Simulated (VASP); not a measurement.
A 63-atom supercell of MgO (rock salt) holds O vacancy in charge state +0. It is relaxed twice, with the total moment held at 0 and at 2 μB. Method: PBE GGA, VASP's PBE PAW potentials (set 64) (plane waves; VASP). Run with PREC = Normal, LREAL = Auto, ISYM = 0, EDIFF = 1E-5, 400 eV cut-off, 1×1×1 Γ-centred mesh, Gaussian smearing of 0.050 eV, potentials Mg O.

The supercell is sampled at Γ alone, which is coarse: total energies, pressure and levels can be off, energies of defects by several tenths of an eV.

Q: Which spin state lies lower, and by how much?

A: The state with 0 μB lies lower, by 2.42 eV.

The cell is a supercell with a defect, built from MgO (rock salt).
